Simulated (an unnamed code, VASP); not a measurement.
## SiC in two plane-wave programs

One calculation is typed for both programs; each brings its own data sets. How far apart do they land? The cell is generated by rule, not measured, and may not be a known phase. The cell is taken from a series of runs on this material, whose earlier steps may have relaxed, scaled, displaced or heated it; both programs get it as it stands.

Main program and level: unnamed code; plane waves, with VASP 6.6.1 beside it; LDA.

The structure was built from a prototype and need not be the compound's stable phase.

### Step 1. The starting structure

It takes space group C2 (No. 5, monoclinic). Conventional cell: a = 3.939 Å, b = 3.772 Å, c = 8.161 Å, α = 90.00°, β = 91.18°, γ = 90.00°. Nearest to Si lie 2 C at 1.83 to 1.84 Å and 1 Si at 2.38 Å. Nearest to Si lie 2 Si at 2.38 Å. C has 2 C at 1.61 Å and 2 Si at 1.83 to 1.84 Å nearest. Nearest to C lie 4 C at 1.61 Å. Farther neighbours are not listed.

### Step 2. VASP: zone-centre phonons, LDA

Second derivatives magnify differences that forces hide, and they need a tight electronic threshold.

Lines of VASP's logs that name or quote its potential files are left out.

Input file INCAR:

```
SYSTEM = SiC
PREC = Accurate
ENCUT = 600
EDIFF = 1E-08
NELM = 120
ISMEAR = 0
SIGMA = 0.02
LREAL = .FALSE.
ALGO = Normal
GGA = PW92
NBANDS = 18
LORBIT = 11
LWAVE = .FALSE.
LCHARG = .FALSE.
ISIF = 2
IBRION = 8
LASPH = .TRUE.
GGA_COMPAT = .FALSE.
KPAR = 2
```

Input file POSCAR:

```
SiC
1.0
    2.7150353163      0.0475101905     -0.2502263573
    0.0475101905      2.7150353163     -0.2502263573
    0.8505027487      0.8505027487      8.0714916217
Si C
3 3
Direct
    0.1301114455      0.1684327537      0.9214062491
    0.4872267667      0.8461065668      0.1666666667
    0.1649005797      0.2032218879      0.4119270843
    0.6583197660      0.1806079156      0.5625402316
    0.6567160246      0.6766173088      0.6666666667
    0.1527254178      0.6750135674      0.7707931019
```

Input file KPOINTS:

```
Automatic mesh
0
Gamma
8 8 4
0 0 0
```

PAW data sets: Si and C (LDA family, release 64).

Command:

```
$ mpirun -np 2 vasp_std
```

Numbers of over 12 decimals in the logs are rounded to 6 here.

What it wrote:

```text
[banner, memory and clock lines left out]
running    2 mpi-ranks, on    1 nodes
 distrk:  each k-point on    1 cores,    2 groups
 distr:  one band on    1 cores,    1 groups

 POSCAR found type information on POSCAR SiC
 POSCAR found :  2 types and       6 ions
|                                                                             |
|               ----> ADVICE to this user running VASP <----                  |
|                                                                             |
|     You enforced a specific xc type in the INCAR file but a different       |
|     [... a line on the potential file left out ...]
|     I HOPE YOU KNOW WHAT YOU ARE DOING!                                     |
|                                                                             |

 LDA part: xc-table for (Slater(with rela. corr.)+PW92), standard interpolation
 POSCAR, INCAR and KPOINTS ok, starting setup
 FFT: planning ... GRIDC
 FFT: planning ... GRID_SOFT
 FFT: planning ... GRID
 WAVECAR not read
 entering main loop
       N       E                     dE             d eps       ncg     rms          rms(c)
DAV:   1     0.623087600296E+02    0.62309E+02   -0.12252E+04  2808   0.134E+03
DAV:   2    -0.422438711010E+02   -0.10455E+03   -0.10168E+03  3630   0.208E+02
DAV:   3    -0.477635291359E+02   -0.55197E+01   -0.54776E+01  3720   0.475E+01
DAV:   4    -0.478205000566E+02   -0.56971E-01   -0.56908E-01  3808   0.544E+00
DAV:   5    -0.478212465868E+02   -0.74653E-03   -0.74635E-03  3734   0.573E-01    0.118E+01
DAV:   6    -0.449800494662E+02    0.28412E+01   -0.92908E+00  3512   0.187E+01    0.588E+00
DAV:   7    -0.448723994940E+02    0.10765E+00   -0.17160E+00  3388   0.766E+00    0.283E+00
DAV:   8    -0.448258846880E+02    0.46515E-01   -0.10980E-01  3762   0.203E+00    0.907E-01
DAV:   9    -0.448223286533E+02    0.35560E-02   -0.16818E-02  3662   0.858E-01    0.167E-01
DAV:  10    -0.448220664160E+02    0.26224E-03   -0.14271E-03  3360   0.257E-01    0.612E-02
DAV:  11    -0.448220416821E+02    0.24734E-04   -0.13935E-04  3574   0.800E-02    0.250E-02
DAV:  12    -0.448220422994E+02   -0.61731E-06   -0.23451E-05  3660   0.305E-02    0.912E-03
DAV:  13    -0.448220422135E+02    0.85832E-07   -0.47060E-06  3768   0.131E-02    0.357E-03
DAV:  14    -0.448220420601E+02    0.15339E-06   -0.45474E-07  3490   0.460E-03    0.178E-03
DAV:  15    -0.448220420152E+02    0.44927E-07   -0.36737E-07  3352   0.324E-03    0.482E-04
DAV:  16    -0.448220420152E+02   -0.24102E-10   -0.12887E-08  1894   0.848E-04
   1 F= -.44822042E+02 E0= -.44821972E+02  d E =-.140456E-03
 Linear response reoptimize wavefunctions to high precision
DAV:   1    -0.448220420153E+02   -0.68667E-10   -0.12083E-09  2106   0.257E-04
DAV:   2    -0.448220420153E+02   -0.25011E-10   -0.15400E-10  1754   0.914E-05
 Linear response DOF=          10
 Linear response progress:
  Degree of freedom:   1/ 10
       N       E                     dE             d eps       ncg     rms          rms(c)
RMM:   1    -0.128012058396E-01   -0.12801E-01   -0.60934E-03 10434   0.676E-01
RMM:   2    -0.116458930804E-01    0.11553E-02   -0.61537E-04  7464   0.162E-01    0.685E-02
RMM:   3    -0.115968040783E-01    0.49089E-04   -0.52756E-05  8037   0.379E-02    0.396E-02
RMM:   4    -0.115938555706E-01    0.29485E-05   -0.25622E-05  8020   0.255E-02    0.119E-02
RMM:   5    -0.115928083531E-01    0.10472E-05   -0.18451E-06  8329   0.708E-03    0.362E-03
RMM:   6    -0.115826400108E-01    0.10168E-04   -0.36330E-07  8205   0.308E-03    0.930E-04
RMM:   7    -0.115803952583E-01    0.22448E-05    0.13102E-08  8492   0.828E-04    0.228E-04
RMM:   8    -0.115804441417E-01   -0.48883E-07    0.25084E-08  8571   0.202E-04    0.684E-05
RMM:   9    -0.115805035887E-01   -0.59447E-07   -0.10637E-08  8672   0.649E-05    0.162E-05
RMM:  10    -0.115805246638E-01   -0.21075E-07   -0.32964E-09  8881   0.294E-05    0.513E-06
RMM:  11    -0.115805055235E-01    0.19140E-07   -0.12474E-09  9031   0.204E-05    0.124E-06
RMM:  12    -0.115805067343E-01   -0.12108E-08   -0.13163E-09  8683   0.164E-05    0.430E-07
 first order change of Fermi-energy  -0.31452E+00
 force on displaced ion       1 direction 1 :  -4.941   0.429  -3.247
 Linear response progress:
  Degree of freedom:   2/ 10
       N       E                     dE             d eps       ncg     rms          rms(c)
RMM:   1    -0.163159093688E-01   -0.16316E-01    0.73158E-04 11623   0.845E-01
RMM:   2    -0.151811366213E-01    0.11348E-02   -0.13498E-03  7506   0.220E-01    0.156E-01
RMM:   3    -0.150593280874E-01    0.12181E-03   -0.21898E-04  7877   0.798E-02    0.844E-02
RMM:   4    -0.152246550930E-01   -0.16533E-03   -0.16925E-04  7665   0.687E-02    0.113E-02
RMM:   5    -0.152220175230E-01    0.26376E-05   -0.37438E-06  8151   0.113E-02    0.382E-03
[...]
RMM:  11    -0.377846804701E-01   -0.31122E-07    0.48174E-08  8698   0.655E-05    0.930E-06
RMM:  12    -0.377846689246E-01    0.11545E-07    0.10254E-08  9238   0.415E-05    0.529E-06
RMM:  13    -0.377846712347E-01   -0.23100E-08    0.23009E-08  9247   0.295E-05    0.181E-06
 first order change of Fermi-energy  -0.92668E+00
 force on displaced ion       1 direction 3 :  -3.245   0.768 -24.437
 Linear response progress:
  Degree of freedom:   4/ 10
[...]
RMM:   5    -0.128463820310E+00   -0.19216E-04   -0.15983E-05  8102   0.240E-02    0.964E-03
RMM:   6    -0.128477284356E+00   -0.13464E-04   -0.14919E-06  8188   0.626E-03    0.134E-03
RMM:   7    -0.128489897466E+00   -0.12613E-04   -0.14589E-06  8496   0.131E-03    0.437E-04
RMM:   8    -0.128489560425E+00    0.33704E-06   -0.94625E-08  8594   0.464E-04    0.124E-04
RMM:   9    -0.128489736887E+00   -0.17646E-06   -0.17635E-07  8763   0.155E-04    0.265E-05
RMM:  10    -0.128489679844E+00    0.57044E-07    0.12117E-08  8938   0.707E-05    0.108E-05
RMM:  11    -0.128489692688E+00   -0.12844E-07   -0.35890E-08  9101   0.537E-05    0.158E-06
RMM:  12    -0.128489691771E+00    0.91702E-09   -0.63269E-11  9405   0.464E-05    0.579E-07
 first order change of Fermi-energy  -0.72653E-02
 force on displaced ion       4 direction 1 : -22.172  -0.461  -1.334
 Linear response progress:
  Degree of freedom:   7/ 10
       N       E                     dE             d eps       ncg     rms          rms(c)
RMM:   1    -0.120842643706E+00   -0.12084E+00    0.12362E-01 11372   0.219E+00
RMM:   2    -0.116199781804E+00    0.46429E-02   -0.83421E-03  7599   0.569E-01    0.206E-01
RMM:   3    -0.116220205933E+00   -0.20424E-04   -0.12048E-03  7932   0.186E-01    0.107E-01
RMM:   4    -0.116973505954E+00   -0.75330E-03   -0.84585E-04  7805   0.149E-01    0.199E-02
RMM:   5    -0.116957944792E+00    0.15561E-04   -0.17183E-05  8210   0.255E-02    0.106E-02
RMM:   6    -0.116902299871E+00    0.55645E-04   -0.29306E-06  8195   0.889E-03    0.122E-03
RMM:   7    -0.116912605556E+00   -0.10306E-04    0.39987E-07  8490   0.193E-03    0.471E-04
RMM:   8    -0.116909940452E+00    0.26651E-05    0.24853E-07  8558   0.567E-04    0.111E-04
RMM:   9    -0.116909564310E+00    0.37614E-06   -0.23139E-07  8745   0.182E-04    0.359E-05
RMM:  10    -0.116909677065E+00   -0.11275E-06    0.41325E-08  8861   0.804E-05    0.137E-05
RMM:  11    -0.116909643162E+00    0.33903E-07   -0.20685E-08  8978   0.563E-05    0.224E-06
RMM:  12    -0.116909655087E+00   -0.11925E-07   -0.52057E-09  9356   0.451E-05    0.942E-07
RMM:  13    -0.116909654443E+00    0.64383E-09   -0.11139E-09  8964   0.420E-05    0.291E-07
 first order change of Fermi-energy   0.55916E+00
 force on displaced ion       4 direction 2 :  -0.462 -14.979  -1.199
 Linear response progress:
  Degree of freedom:   8/ 10
       N       E                     dE             d eps       ncg     rms          rms(c)
RMM:   1    -0.145181697496E+00   -0.14518E+00    0.99891E-02 11215   0.221E+00
RMM:   2    -0.136542244917E+00    0.86395E-02   -0.76118E-03  7676   0.552E-01    0.224E-01
RMM:   3    -0.136296606183E+00    0.24564E-03   -0.20640E-03  8095   0.210E-01    0.119E-01
RMM:   4    -0.136659808722E+00   -0.36320E-03   -0.33248E-04  7977   0.923E-02    0.527E-02
RMM:   5    -0.136921104250E+00   -0.26130E-03   -0.52567E-05  7869   0.390E-02    0.145E-02
RMM:   6    -0.136932124216E+00   -0.11020E-04   -0.28453E-06  8283   0.932E-03    0.480E-03
RMM:   7    -0.136905622517E+00    0.26502E-04   -0.17850E-06  8384   0.446E-03    0.806E-04
RMM:   8    -0.136904240493E+00    0.13820E-05   -0.96242E-07  8515   0.984E-04    0.318E-04
RMM:   9    -0.136903522135E+00    0.71836E-06   -0.17166E-07  8587   0.460E-04    0.123E-04
RMM:  10    -0.136903520980E+00    0.11546E-08   -0.36526E-07  8735   0.238E-04    0.416E-05
RMM:  11    -0.136903562578E+00   -0.41598E-07    0.90800E-08  8750   0.909E-05    0.116E-05
RMM:  12    -0.136903587540E+00   -0.24962E-07   -0.66156E-08  9179   0.593E-05    0.588E-06
RMM:  13    -0.136903585636E+00    0.19040E-08   -0.56108E-08  9406   0.463E-05    0.130E-06
 first order change of Fermi-energy  -0.43232E-02
 force on displaced ion       4 direction 3 :  -1.354  -1.204 -31.303
 Linear response progress:
  Degree of freedom:   9/ 10
       N       E                     dE             d eps       ncg     rms          rms(c)
RMM:   1    -0.113306010318E+00   -0.11331E+00    0.16149E-01 11445   0.221E+00
RMM:   2    -0.110610749980E+00    0.26953E-02   -0.77690E-03  7650   0.578E-01    0.165E-01
RMM:   3    -0.110839159211E+00   -0.22841E-03   -0.48713E-04  7946   0.131E-01    0.914E-02
RMM:   4    -0.111403182950E+00   -0.56402E-03   -0.32728E-04  7750   0.100E-01    0.125E-02
RMM:   5    -0.111358458920E+00    0.44724E-04   -0.72554E-06  8209   0.173E-02    0.522E-03
RMM:   6    -0.111325547156E+00    0.32912E-04   -0.71225E-07  8242   0.498E-03    0.921E-04
RMM:   7    -0.111323544042E+00    0.20031E-05    0.90685E-09  8564   0.926E-04    0.331E-04
RMM:   8    -0.111322811408E+00    0.73263E-06    0.19108E-07  8600   0.345E-04    0.788E-05
RMM:   9    -0.111322493332E+00    0.31808E-06   -0.14465E-07  8879   0.117E-04    0.300E-05
RMM:  10    -0.111322613981E+00   -0.12065E-06   -0.70115E-08  8907   0.602E-05    0.463E-06
RMM:  11    -0.111322592575E+00    0.21406E-07   -0.18821E-08  9250   0.443E-05    0.138E-06
RMM:  12    -0.111322605766E+00   -0.13191E-07   -0.23343E-09  9300   0.394E-05    0.582E-07
RMM:  13    -0.111322602345E+00    0.34209E-08   -0.14242E-08  8463   0.380E-05    0.139E-07
 first order change of Fermi-energy   0.71630E-01
 force on displaced ion       5 direction 1 : -19.440   0.665  -1.514
 Linear response progress:
  Degree of freedom:  10/ 10
       N       E                     dE             d eps       ncg     rms          rms(c)
RMM:   1    -0.134064274554E+00   -0.13406E+00    0.17843E-01 11336   0.234E+00
RMM:   2    -0.127564162193E+00    0.65001E-02   -0.72583E-03  7707   0.558E-01    0.136E-01
RMM:   3    -0.127581648802E+00   -0.17487E-04   -0.39317E-04  8111   0.109E-01    0.806E-02
RMM:   4    -0.127703434765E+00   -0.12179E-03   -0.95993E-05  8026   0.531E-02    0.311E-02
RMM:   5    -0.127801554411E+00   -0.98120E-04   -0.17651E-05  8196   0.220E-02    0.662E-03
RMM:   6    -0.127774652283E+00    0.26902E-04   -0.94085E-07  8247   0.651E-03    0.176E-03
RMM:   7    -0.127764124073E+00    0.10528E-04    0.19766E-07  8498   0.182E-03    0.435E-04
RMM:   8    -0.127762696657E+00    0.14274E-05    0.70196E-08  8527   0.446E-04    0.153E-04
RMM:   9    -0.127762758905E+00   -0.62248E-07   -0.70573E-08  8703   0.133E-04    0.471E-05
RMM:  10    -0.127762890478E+00   -0.13157E-06   -0.17287E-08  8835   0.703E-05    0.549E-06
RMM:  11    -0.127762890828E+00   -0.34977E-09   -0.63918E-08  9195   0.448E-05    0.227E-06
 first order change of Fermi-energy  -0.29902E-04
 force on displaced ion       5 direction 3 :  -1.506  -1.510 -33.374
 Linear response finished
```

Hardware: 2 MPI ranks of Intel Xeon Platinum 8488C (Sapphire Rapids), shared host.

[end of part 1 of 2]

[Lines on the potential files, build, host, timing and source positions are cut from VASP's logs without a mark.]

[Logs are printed without paths, hosts, clocks, repeated set-up lines and the standing remarks that a program may print on its own settings, such as how far it seeks lower states.]

[Hosts, paths, dates, database ids (printed as entryN), source tags and the programs' standing remarks are cut or masked in the printed files.]

[VASP runs that did not converge can be left out without a line of their own.]
